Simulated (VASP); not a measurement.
OSZICAR of a VASP run on a hydrogen-covered Ge(111) slab (Ge₃₂H₆ per cell):

File OSZICAR:
```
       N       E                     dE             d eps       ncg     rms          rms(c)
DAV:   1    -0.160456420544E+03   -0.16046E+03   -0.28107E-03  1790   0.265E-01    0.549E-02
DAV:   2    -0.160457031673E+03   -0.61113E-03   -0.13470E-02  1988   0.567E-01    0.800E-02
DAV:   3    -0.160455504072E+03    0.15276E-02   -0.42457E-03  1941   0.322E-01    0.553E-03
DAV:   4    -0.160455510755E+03   -0.66823E-05   -0.75004E-05  1604   0.161E-02    0.261E-03
DAV:   5    -0.160455511170E+03   -0.41557E-06   -0.30818E-06  1276   0.452E-03
   1 F= -.16045551E+03 E0= -.16045050E+03  d E =-.100155E-01
```

Problem. Which electronic solver shows in the log?

Solution. It is blocked Davidson (ALGO = Normal, or the opening steps of other solvers). The INCAR had ALGO = Normal.

Problem. Can the final energy be trusted as converged?

Solution. The calculation finished and met its thresholds. It stopped with EDIFF = 1E-6, NELM = 100 (PBE GGA, plane waves, VASP's PBE PAW potentials (set 64)). This is the electronic convergence of a single-point run without spin polarisation: the atoms were held fixed, with forces of up to 0.043 eV/Å left, so it doesn't show that the geometry is relaxed.

The cell is a thin slab with vacuum, built from Ge (diamond), with four H atoms on the bottom face and two on the top face, where two Ge atoms stay bare.
